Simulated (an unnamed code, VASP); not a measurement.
**Te2Pt in two plane-wave programs**

Aim: how closely do two programs agree when they are given the same cell, functional and k mesh? The cell is taken from a series of runs on this material, whose earlier steps may have relaxed, scaled, displaced or heated it; both programs get it as it stands.

Main program and level: unnamed code; plane waves, with VASP 6.6.1 beside it; PBE.

**1. The starting structure**

The cell holds 3 atoms: 1 Pt and 2 Te. Its edges and angles: a = 4.021 Å, b = 3.933 Å, c = 31.000 Å, α = 90.0°, β = 90.0°, γ = 120.7°. Vacuum lies along c.

**2. VASP: zone-centre phonons, PBE**

Second derivatives magnify differences that forces hide, and they need a tight electronic threshold.

Lines of VASP's logs that name or quote its potential files are left out.

Contents of INCAR:

```
SYSTEM = Te2Pt
PREC = Accurate
ENCUT = 500
EDIFF = 1E-08
NELM = 120
ISMEAR = 1
SIGMA = 0.2
LREAL = .FALSE.
ALGO = Normal
GGA = PE
NBANDS = 17
LASPH = .TRUE.
LORBIT = 11
LWAVE = .FALSE.
LCHARG = .FALSE.
ISIF = 2
IBRION = 8
GGA_COMPAT = .FALSE.
NELMDL = -8
KPAR = 2
```

Contents of POSCAR:

```
Te2Pt
1.0
    4.0206846930      0.0000000000      0.0000000000
   -2.0103423465      3.3805971697      0.0000000000
    0.0000000000      0.0000000000     31.0000000000
Pt Te
1 2
Direct
    0.3293463112      0.6586926225      0.3225806452
    0.6686601776      0.3373203554      0.3714572591
    0.6686601776      0.3373203554      0.2737040313
```

Contents of KPOINTS:

```
Automatic mesh
0
Gamma
12 12 1
0 0 0
```

The projector-augmented-wave data sets are Pt and Te (PBE family, release 64).

The run is started by

```bash
$ mpirun -np 2 vasp_std
```

Numbers of over 12 decimals in the logs are rounded to 6 here.

Output:

```text
[banner, memory and clock lines left out]
running    2 mpi-ranks, on    1 nodes
 distrk:  each k-point on    1 cores,    2 groups
 distr:  one band on    1 cores,    1 groups

 POSCAR found type information on POSCAR PtTe
 POSCAR found :  2 types and       3 ions
 LDA part: xc-table for (Slater+PW92), standard interpolation
 POSCAR, INCAR and KPOINTS ok, starting setup
 FFT: planning ... GRIDC
 FFT: planning ... GRID_SOFT
 FFT: planning ... GRID
 WAVECAR not read
 entering main loop
       N       E                     dE             d eps       ncg     rms          rms(c)
DAV:   1     0.159326190799E+03    0.15933E+03   -0.62339E+03  1462   0.852E+02
DAV:   2     0.664015967271E+01   -0.15269E+03   -0.14522E+03  2433   0.143E+02
DAV:   3    -0.125213767654E+02   -0.19162E+02   -0.18899E+02  1891   0.618E+01
DAV:   4    -0.128898934920E+02   -0.36852E+00   -0.36754E+00  2013   0.104E+01
DAV:   5    -0.128980105420E+02   -0.81171E-02   -0.81160E-02  2398   0.148E+00
DAV:   6    -0.128980892747E+02   -0.78733E-04   -0.78732E-04  2142   0.118E-01
DAV:   7    -0.128980929266E+02   -0.36519E-05   -0.36517E-05  2412   0.215E-02
DAV:   8    -0.128980929858E+02   -0.59273E-07   -0.59339E-07  2159   0.228E-03    0.126E+01
DAV:   9    -0.126851525679E+02    0.21294E+00   -0.12757E+00  1500   0.879E+00    0.783E+00
DAV:  10    -0.127248401527E+02   -0.39688E-01   -0.12237E+00  1814   0.924E+00    0.268E+00
DAV:  11    -0.125742555314E+02    0.15058E+00   -0.56080E-01  1747   0.604E+00    0.392E-01
DAV:  12    -0.125767198453E+02   -0.24643E-02   -0.36220E-02  1850   0.109E+00    0.317E-01
DAV:  13    -0.125759268200E+02    0.79303E-03   -0.31626E-03  1903   0.438E-01    0.101E-01
DAV:  14    -0.125759401231E+02   -0.13303E-04   -0.11305E-04  1896   0.792E-02    0.578E-02
[...]
DAV:  24    -0.125761053310E+02   -0.21899E-06   -0.95035E-09  1550   0.302E-04    0.307E-04
DAV:  25    -0.125761057054E+02   -0.37444E-06   -0.38022E-09  1483   0.202E-04    0.164E-04
DAV:  26    -0.125761058478E+02   -0.14240E-06   -0.23541E-09  1523   0.343E-04    0.122E-04
DAV:  27    -0.125761059695E+02   -0.12168E-06   -0.49874E-10  1492   0.162E-04    0.151E-04
DAV:  28    -0.125761059881E+02   -0.18577E-07   -0.50764E-11  1524   0.124E-04    0.699E-05
DAV:  29    -0.125761060143E+02   -0.26232E-07    0.40358E-10  1291   0.920E-05    0.486E-05
DAV:  30    -0.125761060277E+02   -0.13410E-07    0.59092E-10  1477   0.347E-05    0.216E-05
DAV:  31    -0.125761060315E+02   -0.37833E-08    0.61387E-10  1314   0.181E-05
   1 F= -.12576106E+02 E0= -.12573946E+02  d E =-.647945E-02
 Linear response reoptimize wavefunctions to high precision
DAV:   1    -0.125761060328E+02   -0.12667E-08    0.62926E-10  1172   0.131E-05
DAV:   2    -0.125761060328E+02    0.10914E-10    0.63260E-10  1382   0.374E-06
 Linear response DOF=           6
 Linear response progress:
  Degree of freedom:   1/  6
       N       E                     dE             d eps       ncg     rms          rms(c)
RMM:   1    -0.260282320323E+00   -0.26028E+00   -0.27572E-01  4635   0.326E+00
RMM:   2    -0.255854268776E+00    0.44281E-02   -0.62212E-03  3854   0.461E-01    0.162E-01
RMM:   3    -0.256003915684E+00   -0.14965E-03   -0.24456E-04  3804   0.101E-01    0.100E-01
RMM:   4    -0.256613991768E+00   -0.61008E-03   -0.37091E-04  3992   0.109E-01    0.172E-02
RMM:   5    -0.256541575674E+00    0.72416E-04   -0.20173E-05  3997   0.278E-02    0.783E-03
RMM:   6    -0.256516667098E+00    0.24909E-04   -0.40907E-06  4156   0.112E-02    0.166E-03
RMM:   7    -0.256506853074E+00    0.98140E-05   -0.95998E-07  4244   0.468E-03    0.965E-04
RMM:   8    -0.256497310134E+00    0.95429E-05   -0.24321E-07  4221   0.147E-03    0.182E-04
RMM:   9    -0.256496083818E+00    0.12263E-05    0.27579E-07  4461   0.336E-04    0.649E-05
RMM:  10    -0.256496225213E+00   -0.14140E-06   -0.21878E-08  4438   0.152E-04    0.255E-05
RMM:  11    -0.256496396919E+00   -0.17171E-06   -0.33827E-08  4634   0.616E-05    0.162E-05
RMM:  12    -0.256496672058E+00   -0.27514E-06    0.64214E-09  4419   0.350E-05    0.446E-06
RMM:  13    -0.256496723763E+00   -0.51705E-07    0.75173E-09  4557   0.260E-05    0.213E-06
RMM:  14    -0.256496704270E+00    0.19493E-07   -0.23740E-09  4383   0.181E-05    0.784E-07
RMM:  15    -0.256496696669E+00    0.76010E-08    0.17704E-09  3441   0.162E-05    0.290E-07
 first order change of Fermi-energy   0.85710E-03
 force on displaced ion       1 direction 1 :  -4.896  -0.033   0.000
 Linear response progress:
  Degree of freedom:   2/  6
       N       E                     dE             d eps       ncg     rms          rms(c)
RMM:   1    -0.259502418251E+00   -0.25950E+00   -0.27307E-01  2717   0.326E+00
RMM:   2    -0.255799602771E+00    0.37028E-02   -0.60972E-03  2249   0.457E-01    0.162E-01
RMM:   3    -0.255928354750E+00   -0.12875E-03   -0.26817E-04  2226   0.104E-01    0.998E-02
RMM:   4    -0.256528727356E+00   -0.60037E-03   -0.41376E-04  2375   0.114E-01    0.189E-02
RMM:   5    -0.256475734779E+00    0.52993E-04   -0.24851E-05  2460   0.300E-02    0.102E-02
RMM:   6    -0.256443510977E+00    0.32224E-04   -0.79701E-06  2434   0.157E-02    0.414E-03
RMM:   7    -0.256439444086E+00    0.40669E-05   -0.79716E-07  2492   0.501E-03    0.114E-03
RMM:   8    -0.256425005524E+00    0.14439E-04   -0.11806E-07  2540   0.169E-03    0.501E-04
RMM:   9    -0.256420115567E+00    0.48900E-05   -0.13691E-08  2532   0.675E-04    0.140E-04
RMM:  10    -0.256419070727E+00    0.10448E-05   -0.43813E-09  2581   0.330E-04    0.653E-05
RMM:  11    -0.256419463953E+00   -0.39323E-06   -0.59122E-10  2643   0.115E-04    0.351E-05
RMM:  12    -0.256420220476E+00   -0.75652E-06    0.27626E-09  2620   0.122E-04    0.188E-05
RMM:  13    -0.256420156635E+00    0.63841E-07    0.36084E-09  2685   0.702E-05    0.205E-05
RMM:  14    -0.256419915575E+00    0.24106E-06    0.66030E-09  2660   0.514E-05    0.664E-06
RMM:  15    -0.256419873185E+00    0.42390E-07    0.65202E-09  2727   0.283E-05    0.426E-06
RMM:  16    -0.256419873195E+00   -0.10595E-10    0.66742E-10  2759   0.273E-05    0.140E-06
 first order change of Fermi-energy   0.75524E-01
 force on displaced ion       1 direction 2 :  -0.000  -4.819   0.000
 Linear response progress:
  Degree of freedom:   3/  6
       N       E                     dE             d eps       ncg     rms          rms(c)
RMM:   1    -0.285396670781E+00   -0.28540E+00   -0.25841E-01  2730   0.318E+00
RMM:   2    -0.280928522538E+00    0.44681E-02   -0.61288E-03  2272   0.483E-01    0.188E-01
RMM:   3    -0.281047838200E+00   -0.11932E-03   -0.31829E-04  2439   0.105E-01    0.110E-01
RMM:   4    -0.281313149076E+00   -0.26531E-03   -0.17813E-04  2489   0.652E-02    0.504E-02
RMM:   5    -0.281504740602E+00   -0.19159E-03   -0.95710E-05  2544   0.436E-02    0.773E-03
RMM:   6    -0.281488800892E+00    0.15940E-04   -0.38365E-06  2500   0.109E-02    0.446E-03
RMM:   7    -0.281470235437E+00    0.18565E-04   -0.16798E-06  2515   0.700E-03    0.140E-03
RMM:   8    -0.281470266176E+00   -0.30740E-07   -0.27749E-07  2518   0.280E-03    0.870E-04
RMM:   9    -0.281466271232E+00    0.39949E-05   -0.38790E-08  2589   0.828E-04    0.352E-04
RMM:  10    -0.281466116328E+00    0.15490E-06   -0.74010E-09  2558   0.503E-04    0.164E-04
RMM:  11    -0.281466589221E+00   -0.47289E-06   -0.30800E-08  2639   0.243E-04    0.600E-05
RMM:  12    -0.281466669199E+00   -0.79978E-07   -0.64071E-08  2687   0.981E-05    0.289E-05
RMM:  13    -0.281466643500E+00    0.25699E-07    0.47657E-08  2691   0.821E-05    0.158E-05
RMM:  14    -0.281466766782E+00   -0.12328E-06   -0.18276E-08  2807   0.878E-05    0.227E-05
RMM:  15    -0.281466743188E+00    0.23594E-07   -0.12971E-08  2816   0.661E-05    0.721E-06
RMM:  16    -0.281466703393E+00    0.39795E-07   -0.52025E-08  2735   0.321E-05    0.363E-06
RMM:  17    -0.281466701342E+00    0.20510E-08    0.30026E-08  2527   0.191E-05    0.237E-06
 first order change of Fermi-energy  -0.20896E-03
 force on displaced ion       1 direction 3 :   0.000  -0.001  -5.239
 Linear response progress:
  Degree of freedom:   4/  6
       N       E                     dE             d eps       ncg     rms          rms(c)
RMM:   1    -0.421571667587E-01   -0.42157E-01    0.32379E-02  6231   0.104E+00
RMM:   2    -0.415140552785E-01    0.64311E-03   -0.20222E-03  4115   0.227E-01    0.767E-02
RMM:   3    -0.414229807215E-01    0.91075E-04   -0.12959E-04  4074   0.623E-02    0.492E-02
RMM:   4    -0.413477349890E-01    0.75246E-04   -0.25941E-05  4318   0.279E-02    0.178E-02
RMM:   5    -0.413276385303E-01    0.20096E-04   -0.26853E-06  4403   0.960E-03    0.472E-03
RMM:   6    -0.413273791519E-01    0.25938E-06   -0.30679E-07  4480   0.353E-03    0.181E-03
RMM:   7    -0.413273561276E-01    0.23024E-07    0.75002E-08  4559   0.852E-04    0.121E-03
RMM:   8    -0.413269341098E-01    0.42202E-06   -0.63762E-08  4432   0.552E-04    0.183E-04
RMM:   9    -0.413268763325E-01    0.57777E-07   -0.70910E-08  4548   0.191E-04    0.706E-05
RMM:  10    -0.413268757601E-01    0.57245E-09   -0.22746E-08  4533   0.629E-05    0.366E-05
 first order change of Fermi-energy  -0.49679E-03
 force on displaced ion       2 direction 1 :  -2.991  -0.011   0.002
 Linear response progress:
  Degree of freedom:   5/  6
       N       E                     dE             d eps       ncg     rms          rms(c)
RMM:   1    -0.417107273626E-01   -0.41711E-01    0.28423E-02  3578   0.103E+00
RMM:   2    -0.409793557656E-01    0.73137E-03   -0.19247E-03  2396   0.224E-01    0.732E-02
RMM:   3    -0.408869206727E-01    0.92435E-04   -0.11791E-04  2428   0.603E-02    0.465E-02
RMM:   4    -0.408062432498E-01    0.80677E-04   -0.24482E-05  2517   0.269E-02    0.179E-02
RMM:   5    -0.407814711044E-01    0.24772E-04   -0.67796E-06  2576   0.135E-02    0.702E-03
RMM:   6    -0.407782864414E-01    0.31847E-05   -0.24028E-06  2557   0.645E-03    0.327E-03
RMM:   7    -0.407780942904E-01    0.19215E-06   -0.15992E-07  2585   0.231E-03    0.912E-04
RMM:   8    -0.407776774226E-01    0.41687E-06    0.15732E-08  2623   0.605E-04    0.293E-04
RMM:   9    -0.407773505604E-01    0.32686E-06   -0.42685E-08  2606   0.299E-04    0.934E-05
RMM:  10    -0.407772812969E-01    0.69264E-07    0.20258E-08  2622   0.122E-04    0.486E-05
RMM:  11    -0.407772197108E-01    0.61586E-07    0.92545E-09  2598   0.717E-05    0.184E-05
RMM:  12    -0.407772338224E-01   -0.14112E-07    0.92635E-09  2661   0.427E-05    0.113E-05
RMM:  13    -0.407772462872E-01   -0.12465E-07    0.32727E-08  2687   0.516E-05    0.101E-05
RMM:  14    -0.407772508699E-01   -0.45827E-08    0.28959E-08  2730   0.222E-05    0.524E-06
 first order change of Fermi-energy  -0.39049E-01
 force on displaced ion       2 direction 2 :  -0.000  -2.944   0.015
 Linear response progress:
  Degree of freedom:   6/  6
       N       E                     dE             d eps       ncg     rms          rms(c)
RMM:   1    -0.744645396426E-01   -0.74465E-01    0.34313E-02  3389   0.101E+00
RMM:   2    -0.740861655292E-01    0.37837E-03   -0.17056E-03  2383   0.221E-01    0.189E-01
RMM:   3    -0.739388414080E-01    0.14732E-03   -0.25579E-04  2540   0.865E-02    0.115E-01
RMM:   4    -0.739061292837E-01    0.32712E-04   -0.25551E-04  2590   0.715E-02    0.619E-02
RMM:   5    -0.738332951819E-01    0.72834E-04   -0.76507E-05  2557   0.433E-02    0.163E-02
RMM:   6    -0.738343379019E-01   -0.10427E-05   -0.24040E-06  2557   0.935E-03    0.108E-02
RMM:   7    -0.738331881344E-01    0.11498E-05   -0.15417E-06  2574   0.632E-03    0.173E-03
RMM:   8    -0.738327482753E-01    0.43986E-06   -0.99448E-08  2598   0.263E-03    0.849E-04
RMM:   9    -0.738327425618E-01    0.57135E-08   -0.60555E-08  2599   0.698E-04    0.489E-04
 first order change of Fermi-energy  -0.12430E+01
 force on displaced ion       2 direction 3 :  -0.000   0.001  -6.822
 Linear response finished
```

Parts of OUTCAR (step 2):

```text
ion  position               nearest neighbor table
   1  0.329  0.659  0.323-   2 2.74   3 2.74   2 2.74   3 2.74   2 2.75   3 2.75
   2  0.669  0.337  0.371-   1 2.74   1 2.74   1 2.75   3 3.03
   3  0.669  0.337  0.274-   1 2.74   1 2.74   1 2.75   2 3.03

  LATTYP: Found a base centered orthorhombic cell.
 ALAT       =     4.0206846930
 B/A-ratio  =     1.6816027258
 C/A-ratio  =     7.7101295841

 Subroutine GETGRP returns: Found  4 space group operations
 (whereof  2 operations were pure point group operations)

The static configuration has the point symmetry C_1h.
 The point group associated with its full space group is C_2v.

 Found     43 irreducible k-points:

   k-points           NKPTS =     43   k-points in BZ     NKDIM =     43   number of bands    NBANDS=     17

   dimension x,y,z NGX =    30 NGY =   30 NGZ =  240
   dimension x,y,z NGXF=    60 NGYF=   60 NGZF=  480

   ENCUT  =  500.0 eV  36.75 Ry    6.06 a.u.   7.33  7.17 56.52*2*pi/ulx,y,z

   NELECT =      22.0000    total number of electrons

 k-points in reciprocal lattice and weights: Automatic mesh
   0.00000000  0.00000000  0.00000000       0.007
   0.08333333 -0.00000000  0.00000000       0.028
   0.16666667 -0.00000000  0.00000000       0.028
   0.25000000 -0.00000000  0.00000000       0.028
   0.33333333  0.00000000  0.00000000       0.028
   0.41666667 -0.00000000  0.00000000       0.028
   0.50000000 -0.00000000  0.00000000       0.014
   0.00000000  0.08333333  0.00000000       0.014
   0.08333333  0.08333333  0.00000000       0.028
[...]
0.16666667  0.41666667  0.00000000       0.014
   0.00000000  0.50000000  0.00000000       0.007

 average (electrostatic) potential at core
       1 -76.2632       2 -97.2373       3 -97.2373

  Total       -0.9856330     -0.3589518     -0.0599465      0.0000000      0.0000000      0.0000000
  in kB       -3.7477507     -1.3648709     -0.2279393      0.0000000      0.0000000      0.0000000
  external PRESSURE =      -1.7801870 kB  Pullay stress =       0.0000000 kB

  energy-cutoff  :      500.00
  volume of cell :      421.36
      direct lattice vectors                 reciprocal lattice vectors
     4.020684693  0.000000000  0.000000000     0.248713858  0.147902863  0.000000000
    -2.010342346  3.380597170  0.000000000     0.000000000  0.295805726  0.000000000
     0.000000000  0.000000000 31.000000000     0.000000000  0.000000000  0.032258065

 POSITION                                       TOTAL-FORCE (eV/Angst)
 -----------------------------------------------------------------------------------
     -0.00000      2.22677     10.00000        -0.000000      0.001807      0.000000
      2.01034      1.14034     11.51518         0.000000     -0.000904     -0.015010
      2.01034      1.14034      8.48482         0.000000     -0.000904      0.015010
 -----------------------------------------------------------------------------------
    total drift:                                0.000001      0.000035      0.000017

 Eigenvectors and eigenvalues of the dynamical matrix
 ----------------------------------------------------

   1 f  =    4.599172 THz    28.897453 2PiTHz  153.411881 cm-1    19.020640 meV
             X         Y         Z           dx          dy          dz
     -0.000000  2.226774 10.000000     0.000000    0.037182   -0.000000
      2.010342  1.140344 11.515175     0.000000   -0.022826   -0.706249
      2.010342  1.140344  8.484825    -0.000000   -0.022826    0.706249

   2 f  =    3.410935 THz    21.431535 2PiTHz  113.776535 cm-1    14.106486 meV
             X         Y         Z           dx          dy          dz
     -0.000000  2.226774 10.000000     0.000000   -0.000000    0.748422
      2.010342  1.140344 11.515175    -0.000000    0.078911   -0.462283
      2.010342  1.140344  8.484825    -0.000000   -0.078911   -0.462283

   3 f  =    3.289458 THz    20.668277 2PiTHz  109.724524 cm-1    13.604101 meV
             X         Y         Z           dx          dy          dz
     -0.000000  2.226774 10.000000     0.752882   -0.000000   -0.000000
      2.010342  1.140344 11.515175    -0.465387    0.000000    0.000000
      2.010342  1.140344  8.484825    -0.465387    0.000000    0.000000

   4 f  =    3.261065 THz    20.489876 2PiTHz  108.777420 cm-1    13.486675 meV
             X         Y         Z           dx          dy          dz
     -0.000000  2.226774 10.000000    -0.000000   -0.751661   -0.000000
      2.010342  1.140344 11.515175     0.000000    0.465071   -0.034817
      2.010342  1.140344  8.484825     0.000000    0.465071    0.034817

   5 f  =    2.601744 THz    16.347243 2PiTHz   86.784855 cm-1    10.759946 meV
             X         Y         Z           dx          dy          dz
     -0.000000  2.226774 10.000000     0.000000    0.000000   -0.000000
      2.010342  1.140344 11.515175    -0.707107    0.000000   -0.000000
      2.010342  1.140344  8.484825     0.707107   -0.000000   -0.000000

   6 f  =    2.567525 THz    16.132235 2PiTHz   85.643416 cm-1    10.618425 meV
             X         Y         Z           dx          dy          dz
     -0.000000  2.226774 10.000000     0.000000    0.000000   -0.084195
      2.010342  1.140344 11.515175     0.000000    0.702690    0.051793
      2.010342  1.140344  8.484825    -0.000000   -0.702690    0.051793

   7 f/i=    0.000239 THz     0.001504 2PiTHz    0.007987 cm-1     0.000990 meV
             X         Y         Z           dx          dy          dz
     -0.000000  2.226774 10.000000     0.658156   -0.000000   -0.000000
      2.010342  1.140344 11.515175     0.532368   -0.000000   -0.000000
      2.010342  1.140344  8.484825     0.532368   -0.000000   -0.000000

   8 f/i=    0.001508 THz     0.009474 2PiTHz    0.050297 cm-1     0.006236 meV
             X         Y         Z           dx          dy          dz
     -0.000000  2.226774 10.000000    -0.000000   -0.658501    0.000000
      2.010342  1.140344 11.515175    -0.000000   -0.532154   -0.000135
      2.010342  1.140344  8.484825    -0.000000   -0.532154    0.000135

   9 f/i=    0.001665 THz     0.010460 2PiTHz    0.055530 cm-1     0.006885 meV
             X         Y         Z           dx          dy          dz
     -0.000000  2.226774 10.000000    -0.000000   -0.000000   -0.657857
      2.010342  1.140344 11.515175    -0.000000   -0.000159   -0.532552
      2.010342  1.140344  8.484825    -0.000000    0.000159   -0.532552

 ELASTIC MODULI CONTR FROM IONIC RELAXATION (kBar)
 Direction    XX          YY          ZZ          XY          YZ          ZX
 --------------------------------------------------------------------------------
 XX        -129.0930    -60.9610   -135.9282     -0.0000     -0.0000     -0.0000
 YY         -60.9610   -112.3788   -128.1750      0.0000      0.0000      0.0000
 ZZ        -135.9282   -128.1750   -192.1044      0.0000      0.0000      0.0000
 XY          -0.0000      0.0000      0.0000    -36.4773     -0.0000      0.0000
 YZ           0.0000      0.0000      0.0000     -0.0000    -55.6771     -0.0000
 ZX          -0.0000      0.0000      0.0000     -0.0000     -0.0000    -53.9940
 --------------------------------------------------------------------------------
```

[end of part 1 of 2]

[Lines on the potential files, build, host, timing and source positions are cut from VASP's logs without a mark.]

[Logs are printed without paths, hosts, clocks, repeated set-up lines and the standing remarks that a program may print on its own settings, such as how far it seeks lower states.]

[Hosts, paths, dates, database ids (printed as entryN), source tags and the programs' standing remarks are cut or masked in the printed files.]

[VASP runs that did not converge can be left out without a line of their own.]
